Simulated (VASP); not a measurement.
Level of theory: PBE GGA, VASP's PBE PAW potentials (set 64) (plane waves; VASP).

The input files of a VASP run:

**KPOINTS**
```
Automatic mesh
0
Gamma
7 7 7
0 0 0
```

File POSCAR:
```
AlSb
1
    0.0000000000     3.1159988105     3.1159988105
    3.1159988105     0.0000000000     3.1159988105
    3.1159988105     3.1159988105     0.0000000000
Al Sb
1 1
Direct
  0.0000000000   0.0000000000   0.0000000000
  0.2500000000   0.2500000000   0.2500000000
```

INCAR:
```
# general
SYSTEM  = AlSb
PREC    = Accurate
ENCUT   = 520   # plane-wave cut-off (eV)
LREAL   = .False.   # projection in real space or not
LASPH   = .True.   # aspherical one-centre terms

# electronic loop
EDIFF   = 1E-6   # SCF stop (eV)
NELM    = 100   # most electronic steps
ALGO    = Normal   # blocked Davidson
LMAXMIX = 4   # l cut-off of mixed one-centre charges

# smearing
ISMEAR  = 0   # Gaussian
SIGMA   = 0.05   # width (eV)

# functional
GGA     = PE   # PBE

# output
LWAVE   = .False.
LCHARG  = .True.
```

POTCAR, in this order: Al Sb (PBE.64 set). Program: vasp_std.

Unless said otherwise, spin-orbit coupling is left out, though it shifts the bands of the heavy elements here.

**Question.** What does the run give for the energy per atom (σ→0), band gap (on the k-mesh)?

**Answer.** 
| Quantity | Value |
|---|---|
| energy per atom (σ→0) | -4.105 eV/atom |
| band gap (on the k-mesh) | 1.26 eV |

OSZICAR:
```
...
DAV:   6    -0.822651373285E+01    0.59759E-01   -0.91316E-02   368   0.144E+00    0.203E+00
DAV:   7    -0.820855216460E+01    0.17962E-01   -0.84065E-02   368   0.156E+00    0.402E-01
DAV:   8    -0.820933089891E+01   -0.77873E-03   -0.65939E-03   336   0.468E-01    0.948E-02
DAV:   9    -0.820966610884E+01   -0.33521E-03   -0.55438E-04   408   0.158E-01    0.302E-02
DAV:  10    -0.820969473690E+01   -0.28628E-04   -0.28666E-05   456   0.318E-02    0.163E-02
DAV:  11    -0.820972499831E+01   -0.30261E-04   -0.55969E-05   344   0.497E-02    0.371E-03
DAV:  12    -0.820972545635E+01   -0.45803E-06   -0.57018E-07   448   0.566E-03
   1 F= -.82097255E+01 E0= -.82097255E+01  d E =-.136776E-10
```

The compound is AlSb in the zinc blende structure. It was relaxed first.
